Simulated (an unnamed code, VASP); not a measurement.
**Cross-check of GaSb between VASP and the unnamed code**

Aim: how closely do two programs agree when they are given the same cell, functional and k mesh? The cell is generated by rule, not measured, and may not be a known phase. The cell is taken from a series of runs on this material, whose earlier steps may have relaxed, scaled, displaced or heated it; both programs get it as it stands.

Program: the unnamed code. Level of theory: plane waves, with VASP 6.6.1 beside it; PBEsol. Results are calculated unless marked as measured.

The structure was built from a prototype and need not be the compound's stable phase.

## 1. The structure

The structure is hexagonal, space group P6_3/mmc (No. 194). Conventional cell: a = 4.718 Å, b = 4.718 Å, c = 5.765 Å, α = 90.00°, β = 90.00°, γ = 120.00°. Ga has 5 Sb at 2.72 to 2.88 Å nearest. Nearest to Sb lie 5 Ga at 2.72 to 2.88 Å. Farther neighbours are not listed.

## 2. VASP: relaxation of cell and atoms, PBEsol

The relaxed volume is the usual yardstick between codes: in a stiff, nearly cubic crystal its relative difference is about their pressure difference at one cell divided by the bulk modulus.

Lines of VASP's logs that name or quote its potential files are left out.

INCAR

```
SYSTEM = GaSb
PREC = Accurate
ENCUT = 500
EDIFF = 1E-07
NELM = 120
ISMEAR = 1
SIGMA = 0.2
LREAL = .FALSE.
ALGO = Normal
GGA = PS
NBANDS = 24
LORBIT = 11
LWAVE = .FALSE.
LCHARG = .FALSE.
ISIF = 3
IBRION = 2
NSW = 80
EDIFFG = -0.005
LASPH = .TRUE.
GGA_COMPAT = .FALSE.
NELMIN = 4
KPAR = 2
```

POSCAR

```
GaSb
1.0
    4.7177100000     -0.0000030000      0.0000000000
   -2.3588530000      4.0856590000      0.0000000000
    0.0000000000      0.0000000000      5.7652920000
Ga Sb
2 2
Direct
    0.3333332816      0.6666664736      0.2500000000
    0.6666666150      0.3333331402      0.7500000000
    0.6666666150      0.3333331402      0.2500000000
    0.3333332816      0.6666664736      0.7500000000
```

KPOINTS

```
Automatic mesh
0
Gamma
12 12 6
0 0 0
```

Potentials, in the order of the species: Ga_d and Sb (PBE family, release 64).

Launch:

```console
> mpirun -np 2 vasp_std
```

Numbers of over 12 decimals in the logs are rounded to 6 here.

The program printed:

```text
[banner, memory and clock lines left out]
running    2 mpi-ranks, on    1 nodes
 distrk:  each k-point on    1 cores,    2 groups
 distr:  one band on    1 cores,    1 groups

 POSCAR found type information on POSCAR GaSb
 POSCAR found :  2 types and       4 ions
|                                                                             |
|               ----> ADVICE to this user running VASP <----                  |
|                                                                             |
|     You enforced a specific xc type in the INCAR file but a different       |
|     [... a line on the potential file left out ...]
|     I HOPE YOU KNOW WHAT YOU ARE DOING!                                     |
|                                                                             |

 LDA part: xc-table for (Slater+PW92), standard interpolation
 POSCAR, INCAR and KPOINTS ok, starting setup
 FFT: planning ... GRIDC
 FFT: planning ... GRID_SOFT
 FFT: planning ... GRID
 WAVECAR not read
 entering main loop
       N       E                     dE             d eps       ncg     rms          rms(c)
DAV:   1     0.225195332369E+03    0.22520E+03   -0.16303E+04  3648   0.186E+03
DAV:   2     0.720171792037E+01   -0.21799E+03   -0.21348E+03  4120   0.426E+02
DAV:   3    -0.148926165348E+02   -0.22094E+02   -0.21794E+02  4544   0.112E+02
DAV:   4    -0.154478585127E+02   -0.55524E+00   -0.55417E+00  4224   0.200E+01
DAV:   5    -0.154627832819E+02   -0.14925E-01   -0.14924E-01  4904   0.304E+00    0.377E+00
DAV:   6    -0.153686713511E+02    0.94112E-01   -0.16486E-01  4752   0.596E+00    0.210E+00
DAV:   7    -0.153379555803E+02    0.30716E-01   -0.57490E-02  4856   0.213E+00    0.395E-01
DAV:   8    -0.153371255565E+02    0.83002E-03   -0.10964E-02  4464   0.126E+00    0.563E-02
DAV:   9    -0.153373696888E+02   -0.24413E-03   -0.65447E-04  4336   0.270E-01    0.288E-02
DAV:  10    -0.153374853469E+02   -0.11566E-03   -0.19315E-04  4328   0.107E-01    0.697E-03
DAV:  11    -0.153374876626E+02   -0.23157E-05   -0.11991E-05  5152   0.259E-02    0.468E-03
DAV:  12    -0.153374880477E+02   -0.38502E-06   -0.30413E-06  4312   0.129E-02    0.208E-03
DAV:  13    -0.153374881564E+02   -0.10874E-06   -0.25501E-07  3760   0.454E-03    0.943E-04
DAV:  14    -0.153374882144E+02   -0.57999E-07   -0.76274E-08  2888   0.315E-03
   1 F= -.15337488E+02 E0= -.15336620E+02  d E =-.153375E+02
 curvature:   0.00 expect dE= 0.000E+00 dE for cont linesearch  0.000E+00
 trial: gam= 0.00000 g(F)=  0.211E-41 g(S)=  0.285E-04 ort = 0.000E+00 (trialstep = 0.100E+01)
 search vector abs. value=  0.285E-04
 bond charge predicted
       N       E                     dE             d eps       ncg     rms          rms(c)
DAV:   1    -0.153377989958E+02   -0.31084E-03   -0.43417E-03  4760   0.898E-01    0.993E-02
DAV:   2    -0.153375697327E+02    0.22926E-03   -0.55889E-04  4464   0.352E-01    0.460E-02
DAV:   3    -0.153375085351E+02    0.61198E-04   -0.77864E-05  4888   0.114E-01    0.100E-02
DAV:   4    -0.153375021889E+02    0.63462E-05   -0.11345E-05  4264   0.382E-02    0.297E-03
DAV:   5    -0.153375016591E+02    0.52985E-06   -0.90284E-07  4864   0.867E-03    0.851E-04
DAV:   6    -0.153375016338E+02    0.25298E-07   -0.11911E-07  2576   0.475E-03
   2 F= -.15337502E+02 E0= -.15336627E+02  d E =-.134194E-04
 trial-energy change:   -0.000013  1 .order   -0.000008   -0.000028    0.000012
 step:   0.8153(harm=  0.6960)  dis= 0.00000  next Energy=   -15.337503 (dE=-0.145E-04)
 reached required accuracy - stopping structural energy minimisation
```

OUTCAR, selected parts (step 2):

```text
ion  position               nearest neighbor table
   1  0.333  0.667  0.250-   3 2.72   3 2.72   3 2.72   4 2.88   4 2.88
   2  0.667  0.333  0.750-   4 2.72   4 2.72   4 2.72   3 2.88   3 2.88
   3  0.667  0.333  0.250-   1 2.72   1 2.72   1 2.72   2 2.88   2 2.88
   4  0.333  0.667  0.750-   2 2.72   2 2.72   2 2.72   1 2.88   1 2.88

  LATTYP: Found a hexagonal cell.
 ALAT       =     4.7177100000
 C/A-ratio  =     1.2220530724

 Subroutine GETGRP returns: Found 24 space group operations
 (whereof 12 operations were pure point group operations)

The static configuration has the point symmetry D_3d.
 The point group associated with its full space group is D_6h.

 Found     76 irreducible k-points:

   k-points           NKPTS =     76   k-points in BZ     NKDIM =     76   number of bands    NBANDS=     24

   dimension x,y,z NGX =    36 NGY =   36 NGZ =   42
   dimension x,y,z NGXF=    72 NGYF=   72 NGZF=   84

   ENCUT  =  500.0 eV  36.75 Ry    6.06 a.u.   8.60  8.60 10.51*2*pi/ulx,y,z

   NELECT =      36.0000    total number of electrons

 k-points in reciprocal lattice and weights: Automatic mesh
   0.00000000  0.00000000  0.00000000       0.001
   0.08333333 -0.00000000  0.00000000       0.007
   0.16666667 -0.00000000  0.00000000       0.007
   0.25000000 -0.00000000  0.00000000       0.007
   0.33333333 -0.00000000  0.00000000       0.007
   0.41666667  0.00000000  0.00000000       0.007
   0.50000000 -0.00000000  0.00000000       0.003
   0.08333333  0.08333333  0.00000000       0.007
   0.16666667  0.08333333  0.00000000       0.014
[...]
0.33333333  0.25000000  0.50000000       0.014
   0.33333333  0.33333333  0.50000000       0.002

 average (electrostatic) potential at core
       1 -65.2397       2 -65.2397       3 -87.4011       4 -87.4011

 E-fermi :   4.8025

 k-point     1 :       0.0000    0.0000    0.0000
  band No.  band energies     occupation
    ...
     15       2.4875      2.00000
     16       2.4875      2.00000
     17       4.8180      0.86950
     18       4.8180      0.86949
     19       4.8283      0.78362
     20       5.1078     -0.05290
     21       6.8172     -0.00000
     22       6.8172     -0.00000
     23       9.5743      0.00000
     24       9.5743      0.00000

 k-point     2 :       0.0833   -0.0000    0.0000
  band No.  band energies     occupation
    ...
     14       0.5718      2.00000
     15       2.3863      2.00000
     16       2.9383      2.00000
     17       3.8036      2.00000
     18       4.7734      1.24302
     19       4.9593      0.02824
     20       5.7372     -0.00000
     21       6.8114     -0.00000
     22       6.9851     -0.00000
     23       9.5739      0.00000
    ...

 k-point     3 :       0.1667   -0.0000    0.0000
  band No.  band energies     occupation
    ...
     15       2.1454      2.00000
     16       2.7735      2.00000
     17       3.5936      2.00000
     18       4.5643      2.07055
     19       4.6290      2.01070
     20       6.2870     -0.00000
     21       7.0940     -0.00000
     22       7.4872     -0.00000
     23       9.7349      0.00000
     24      10.3403      0.00000

  Total       -0.0125798     -0.0125798     -0.0127634      0.0000000     -0.0000000      0.0000000
  in kB       -0.1811940     -0.1811940     -0.1838379      0.0000000     -0.0000000      0.0000000
  external PRESSURE =      -0.1820753 kB  Pullay stress =       0.0000000 kB

  energy-cutoff  :      500.00
  volume of cell :      111.23
      direct lattice vectors                 reciprocal lattice vectors
     4.718967831 -0.000003001 -0.000000000     0.211910825  0.122346600  0.000000000
    -2.359481915  4.086748315  0.000000000     0.000000156  0.244693407  0.000000000
     0.000000000 -0.000000000  5.767878054    -0.000000000 -0.000000000  0.173373984

 POSITION                                       TOTAL-FORCE (eV/Angst)
 -----------------------------------------------------------------------------------
      0.00000      2.72450      1.44197        -0.000000      0.000000      0.000000
      2.35948      1.36225      4.32591         0.000000     -0.000000      0.000000
      2.35948      1.36225      1.44197        -0.000000     -0.000000      0.000000
      0.00000      2.72450      4.32591         0.000000      0.000000      0.000000
 -----------------------------------------------------------------------------------
    total drift:                               -0.000176      0.000689     -0.000005

  FREE ENERGIE OF THE ION-ELECTRON SYSTEM (eV)
  ---------------------------------------------------
  free  energy   TOTEN  =       -15.3375016338 eV

  energy  without entropy=      -15.3348785548  energy(sigma->0) =      -15.33662727

 reached required accuracy - stopping structural energy minimisation

 total charge
# of ion       s       p       d       tot
------------------------------------------
    1        0.967   0.660   9.960  11.588
    2        0.967   0.660   9.960  11.588
    3        1.177   1.230   0.033   2.439
    4        1.177   1.230   0.033   2.439
--------------------------------------------------
tot          4.290   3.778  19.986  28.054

[... 3 further parts left out ...]
```

CONTCAR:

```
GaSb
   1.00000000000000
     4.7189678308794987   -0.0000030009839838   -0.0000000000000000
    -2.3594819150659694    4.0867483146210386    0.0000000000000000
     0.0000000000000000   -0.0000000000000000    5.7678780539343171
  Ga              Sb
     2     2
Direct
     0.3333332815999981    0.6666664736000030    0.2500000000000000
     0.6666666149999969    0.3333331401999970    0.7500000000000000
     0.6666666149999969    0.3333331401999970    0.2500000000000000
     0.3333332815999981    0.6666664736000030    0.7500000000000000
```

## 3. The unnamed code: relaxation of cell and atoms, PBEsol

The unnamed code runs on its PAW soft_1 files.

The same cell, functional, mesh and smearing now go to the unnamed code, which takes its cutoff from its data sets.

input.yaml

```yaml
crystal:
  lattice:
    - [4.7177103947, -2.9779e-06, 0.0]
    - [-2.3588526184, 4.0856585385, 0.0]
    - [0.0, 0.0, 5.7652919217]
  atoms:
    - { symbol: Ga, position: [0.3333333333, 0.6666666667, 0.25] }
    - { symbol: Ga, position: [0.6666666667, 0.3333333333, 0.75] }
    - { symbol: Sb, position: [0.6666666667, 0.3333333333, 0.25] }
    - { symbol: Sb, position: [0.3333333333, 0.6666666667, 0.75] }
kpoints:
  mp_grid: { grid: [12, 12, 6] }
hamiltonian:
  xc: pbesol
  pseudopotentials: { kind: paw, paw: { folder: soft_1 }, xc_functional: pbe }
scf:
  occupations: { method: methfessel_paxton, width: 0.2 }
output:
  forces: true
  stress: true
  eigenvalues: true
relax:
  adjacent_minimum: "off"
  f_tol: 0.001
  max_steps: 60
  cell: { stress_tol: 0.01 }
```

Launch:

```console
> dft run input.yaml --threads 4 --pin off --max-ram 10240MiB --backend cpu --events-out ev --progress --plain --runs-dir out
```

The program printed:

```text
Engine: dft, aarch64-unknown-linux-gnu
Pseudopotentials: kind: paw
Pseudopotential: Ga, paw, valence charge 13, recommended cutoff 420 eV (normal), soft_1/Ga.paw
Pseudopotential: Sb, paw, valence charge 15, recommended cutoff 420 eV (normal), soft_1/Sb.paw
Functional definition: PBEsol
  exchange = pbesol_x
  correlation = pbesol_c
Crystal: 4 atoms, lattice volume = 111.126 Å³
Basis set: ecut = 420 eV, 2173 PW (Γ), exchange–correlation on 64×64×80 points (8 copies of the dense FFT grid, shifted against one another)
Bands: 34, of which v1, the nominal top of the filled ones, is band 28 counted from 1 (27 counted from 0)
Symmetry: 24 space group operations
Space group: P63/mmc (ITA 194), of the structure as read, at distance tolerance 4.8e-5 Å
k-points: 76 of 864
Non-local potential: Ga, projectors of the file, l = 0: 2, l = 1: 2, l = 2: 3, l = 3: 1
Non-local potential: Sb, projectors of the file, l = 0: 2, l = 1: 2, l = 2: 2, l = 3: 1
PAW form: soft (Blöchl's): semilocal exchange-correlation on the pseudo side does not see the compensation charge
PAW frozen core: Ga, regenerated for the run's functional, and the local potential with it (the file was generated under x = pbe(κ = 0.804, μ = 0.219515), c = pbe(β = 0.066725))
PAW frozen core: Sb, regenerated for the run's functional, and the local potential with it (the file was generated under x = pbe(κ = 0.804, μ = 0.219515), c = pbe(β = 0.066725))
PAW one-centre angular grid: Ga, 590 points (default); XC on 64 Gauss nodes
PAW one-centre angular grid: Sb, 590 points (default); XC on 64 Gauss nodes
Initial density: superposition of atomic densities (chi_scale 0.1, normalization cell, long waves kept (reshape's long-wave potential 0.00 eV rms))
Initial wavefunctions: pseudopotential atomic-orbital guess
Functional: x = pbesol(κ = 0.804, μ = 0.123457), c = pbesol(β = 0.046)
SCF iter   1: F=—  HF=-20302.408266 eV  |F-HF|=—  |Δ(HF+E_count)|=         —  Δρ=2.55e-2  dr2=5.64e-1  ethr=3.10e-3  ⟨swp⟩=6.0  Hψ=10745  notcnv=0
preconditioner: auto → LDOS  [metal: Δε(μ)=0.030 eV  Ē_g=13.796 eV  σ=0.200 eV  W_gap=0.13  n_scr=22 (ndim 8)  ℏωp=21.1 eV  f_vac=0.058  D(μ)=2.48/eV (n_scr^D=20)  β→1.0]
SCF iter   2: F=—  HF=-20302.265444 eV  |F-HF|=—  |Δ(HF+E_count)|=   1.43e-1  S|Δr|=    0.00e0  Δρ=6.24e-3  dr2=3.28e-2  ethr=1.01e-3  ⟨swp⟩=2.0  Hψ=5694  notcnv=0  defer=82
SCF iter   3: F=—  HF=-20302.261189 eV  |F-HF|=—  |Δ(HF+E_count)|=   4.25e-3  S|Δr|=    0.00e0  Δρ=2.79e-3  dr2=8.24e-3  ethr=5.85e-5  ⟨swp⟩=2.0  Hψ=4641  notcnv=0  defer=82
SCF iter   4: F=—  HF=-20302.256410 eV  |F-HF|=—  |Δ(HF+E_count)|=   4.78e-3  S|Δr|=    0.00e0  Δρ=5.29e-4  dr2=3.13e-4  ethr=1.47e-5  ⟨swp⟩=2.0  Hψ=4640  notcnv=0  defer=82
SCF iter   5: F=—  HF=-20302.256443 eV  |F-HF|=—  |Δ(HF+E_count)|=   3.24e-5  S|Δr|=    0.00e0  Δρ=2.00e-4  dr2=2.73e-5  ethr=5.59e-7  ⟨swp⟩=2.0  Hψ=4459  notcnv=0  defer=82
SCF iter   6: F=—  HF=-20302.256411 eV  |F-HF|=—  |Δ(HF+E_count)|=   3.11e-5  S|Δr|=    0.00e0  Δρ=7.12e-5  dr2=3.38e-6  ethr=4.87e-8  ⟨swp⟩=2.0  Hψ=3899  notcnv=0  defer=82
SCF iter   7: F=—  HF=-20302.256411 eV  |F-HF|=—  |Δ(HF+E_count)|=   1.60e-7  S|Δr|=    0.00e0  Δρ=1.42e-5  dr2=1.78e-7  ethr=6.04e-9  ⟨swp⟩=2.0  Hψ=3871  notcnv=0  defer=82
SCF iter   8: F=-20302.256411 eV  HF=-20302.256411 eV  |F-HF|=1.24e-9  |Δ(HF+E_count)|=   3.60e-8  S|Δr|=    0.00e0  Δρ=1.70e-6  dr2=4.18e-9  ethr=1.79e-10  ⟨swp⟩=10.1  Hψ=12035  notcnv=0
SCF 1 converged in 8 iterations: F = -20302.256411 eV  dr2 = 4.18e-9
  greatest PAW one-centre occupation: 0.996 electrons in one spin orbital (limit 2), on the Sb atom at site 3 (counted from 0), in its partial waves of l = 2
relax step   1: F+E_penalty+E_count = -20302.25641129 eV  Δ(F+E_penalty+E_count) = +0.000e0 eV  max|allowed force component| = 5.349e-17 eV/Å  Δτ_max = 0.0000 Å  P = -0.028 GPa  Ω = 111.126 Å³  (8 SCF iters, dr2 threshold 1.00e-7 eV, accepted)
[...]
relax step   2: F+E_penalty+E_count = -20302.25643264 eV  Δ(F+E_penalty+E_count) = -2.136e-5 eV  max|allowed force component| = 1.003e-16 eV/Å  Δτ_max = 0.0000 Å  P = +0.014 GPa  Ω = 111.029 Å³  energy of the carried Pulay correction = +1.281e-5 eV  (5 SCF iters, dr2 threshold 4.14e-9 eV, accepted)
[...]
relax step   3: F+E_penalty+E_count = -20302.25642979 eV  Δ(F+E_penalty+E_count) = +2.846e-6 eV  max|allowed force component| = 1.090e-16 eV/Å  Δτ_max = 0.0000 Å  P = -0.000 GPa  Ω = 111.061 Å³  energy of the carried Pulay correction = +8.496e-6 eV  (4 SCF iters, dr2 threshold 8.92e-10 eV, accepted)
[...]
relax step   4: F+E_penalty+E_count = -20302.25642153 eV  Δ(F+E_penalty+E_count) = +8.267e-6 eV  max|allowed force component| = 6.794e-17 eV/Å  Δτ_max = 0.0000 Å  P = -0.000 GPa  Ω = 111.061 Å³  stress off target by 1.29e-3 GPa  SCF on the basis re-selected at this cell (its energy is not comparable with the rows above)  (6 SCF iters)
basis re-selected at this cell: Δ(F+E_penalty+E_count) = +8.267e-6 eV, ΔP = -0.000 GPa vs the last step (what re-selecting the basis moved, of the pressure what is left beyond the Pulay correction that the steps carried, after the strain that the cell walked since its last selection, with what the two solves' SCF thresholds leave and, on support functions, any second-order correction that the steps lacked; it is no m [...]
SCF converged after 6 iterations
Stability not checked: this state was not tested for a lower state beside it, because cold or Methfessel-Paxton smearing, or corrected tetrahedra, fill the levels in a way that the test cannot read (fill_not_monotonic; see scf.lower_state_search)
Free energy (F): -20302.256422 eV
Harris-Foulkes:  -20302.256422 eV  (|F-HF|=3.64e-12)
Internal energy: -20302.253665 eV  (E = F + TS)
E sigma→0 (E₀):  -20302.255732 eV
Entropy (-TS):   -0.002756 eV (-0.689 meV/atom)
Fermi energy:    7.868990 eV
--- Per-component energies (eV) ---
  E_band       = -502.372872
  E_kinetic    = 549.933414
  E_local      = -6665.769106  (includes V_loc(G=0)·N_el)
  E_nonlocal   = 594.372915
  E_hartree    = 3415.011626
  E_xc         = -321.883741
  E_vxc        = -293.292443  (∫ρ·V_xc dr)
  E_paw        = -12833.599583  (= ΣΔE_a)
  E_vpaw       = -1517.640763  (= ΣTr[D̂ρ^β])
  E_aug_tail   = -0.000146  (compensation charges beyond the density's cutoff)
  E_ewald      = -5042.708712
  E_core_change = 2.389668  (= ΣΔE_core)
  E_smearing   = -0.002756  (= −TS)
  E_closure    = 0.000000  (closes the sum)
  Σ components = -20302.256422   (vs F -20302.256422, Δ=0.00e0)
--- Forces (eV/Å), atoms counted from 1 ---
  atom   1  Ga     0.00000000    -0.00000000    -0.00000000
  atom   2  Ga     0.00000000     0.00000000     0.00000000
  atom   3  Sb    -0.00000000     0.00000000    -0.00000000
  atom   4  Sb     0.00000000    -0.00000000     0.00000000
  max |Σ_I F_I| component: 2.43e-17 eV/Å
--- Stress (GPa, compression-positive) ---
        0.000005       0.000000      -0.000000
        0.000000       0.000005      -0.000000
       -0.000000      -0.000000      -0.001289
  P = ⅓ Tr σ = -0.0004 GPa (-0.004 kbar)
--- Band table (eV; the first three rows and the last of 76) ---
  k-point 0: bands = [... 24 lower, 5.5556, 5.5556, 7.8806, 7.8806, 7.8966, 8.1753, 9.8914, 9.8914, ... 2 higher]
  k-point 1: bands = [... 24 lower, 5.6715, 5.6715, 6.6158, 7.6694, 7.6694, 9.6978, 9.9342, 9.9342, ... 2 higher]
  k-point 2: bands = [... 24 lower, 6.0079, 6.0079, 6.0366, 7.1391, 7.1391, 10.1855, 10.1855, 10.2025, ... 2 higher]
  k-point 75: bands = [... 24 lower, 4.4979, 4.4979, 8.8064, 8.8064, 10.4472, 10.4472, 11.3485, 11.3485, ... 2 higher]
--- Relaxed structure (3 steps of the walk, 3 accepted, 1 SCFs on fresh bases) ---
  F+E_penalty+E_count = -20302.25642153 eV   max|allowed force component| = 6.794e-17 eV/Å   (the final SCF, on the basis selected at the relaxed cell)
  cell:  # Å, volume = 111.0606 Å³
    - [4.716015, -2.976837367534046e-6, 0.0]
    - [-2.358005, 4.084190, 0.0]
    - [0.0, 0.0, 5.766060]
  atoms:
    - { symbol: Ga, position: [0.333333, 0.666667, 0.25] }
    - { symbol: Ga, position: [0.666667, 0.333333, 0.750000] }
    - { symbol: Sb, position: [0.666667, 0.333333, 0.25] }
    - { symbol: Sb, position: [0.333333, 0.666667, 0.750000] }
```

Elapsed: 15 s, on 4 threads of Arm Neoverse V2, shared host; peak memory 0.49 GiB.

## 4. Side by side

Known differences besides the potentials themselves: the data sets hold 56 valence electrons in the unnamed code (on its PAW soft_1 files) and 36 in VASP; the cutoff is 420 eV in the unnamed code and 500 eV in VASP; the unnamed code makes its cores anew for this functional, VASP keeps those of its PBE data sets; the unnamed code adds a Pulay correction to the stress that steers its cell, VASP none. Total energies have different zeros and are not compared.

Both answers:

| quantity | unnamed code | VASP | difference |
| --- | --- | --- | --- |
| volume (Å³) | 111.06 | 111.23 | -0.16 % |
| edge a after relaxation, in the typed setting (Å) | 4.716 | 4.719 | -0.06 % |
| edge c after relaxation, in the typed setting (Å) | 5.766 | 5.768 | -0.03 % |

## 5. Results

```
difference in volume (relaxation of cell and atoms, PBEsol) : -0.16 %
```

What this shows: The difference in volume is -0.16 % (relaxation of cell and atoms, PBEsol), within the 1.2 % picked in this series as the mark of a large difference, as far as the stopping tolerances let one tell. The data sets hold unlike numbers of valence electrons (56 in the unnamed code and 36 in VASP), so part of the differences may come from the potentials. 1 further pair of this series is not shown here. Such differences can come from data sets, numerical settings and the points named under the comparisons, not from the functional's error against experiment.

[Lines on the potential files, build, host, timing and source positions are cut from VASP's logs without a mark.]

[Logs are printed without paths, hosts, clocks, repeated set-up lines and the standing remarks that a program may print on its own settings, such as how far it seeks lower states.]

[Hosts, paths, dates, database ids (printed as entryN), source tags and the programs' standing remarks are cut or masked in the printed files.]

[VASP runs that did not converge can be left out without a line of their own.]
